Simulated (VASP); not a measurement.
VASP runs on In (bct) share one base input (PBE GGA, plane waves, VASP's PBE PAW potentials (set 64)) and change the settings named in each case.

**KPOINTS**
```
K-points
0
Gamma
 14 14 14
0 0 0
```

INCAR:
```
# general
SYSTEM   =  In
PREC     =  Accurate
ENCUT    =  550   # plane-wave cut-off (eV)
LREAL    =  .False.   # projection in real space or not
LASPH    =  .True.

# electronic loop
EDIFF    =  1E-7   # SCF stop (eV)
NELM     =  100
ALGO     =  Normal   # blocked Davidson
LMAXMIX  =  4   # l cut-off of mixed one-centre charges

# smearing
ISMEAR   =  1
SIGMA    =  0.1   # width (eV)

# functional
GGA      =  PE   # PBE

# ions
ISIF     =  2   # forces and stress, cell fixed

# output
LWAVE    =  .False.
LCHARG   =  .False.
```

**POSCAR**
```
In
1.0
 -1.6250000000   1.6250000000   2.4750000000
  1.6250000000  -1.6250000000   2.4750000000
  1.6250000000   1.6250000000  -2.4750000000
In
1
Cartesian
  0.0000000000   0.0000000000   0.0000000000
```

POTCAR, in this order: In_d (PBE.64 set). Program: vasp_std.

```
change                     P (GPa)  electronic steps
-------------------------  -------  ----------------
base run                      1.91                11
NBANDS = 8, NEDOS = 601       1.91                11
NBANDS = 9, NEDOS = 601       1.91                11
NBANDS = 11, NEDOS = 601      1.91                11
NBANDS = 15, NEDOS = 601      1.91                11
NBANDS = 23, NEDOS = 601      1.91                11
NBANDS = 39, NEDOS = 601      1.91                11
NBANDS = 71, NEDOS = 601      1.92                13
NBANDS = 135, NEDOS = 601     1.91                11
```

The compound is In in the bct structure. The cell was not relaxed at this level.
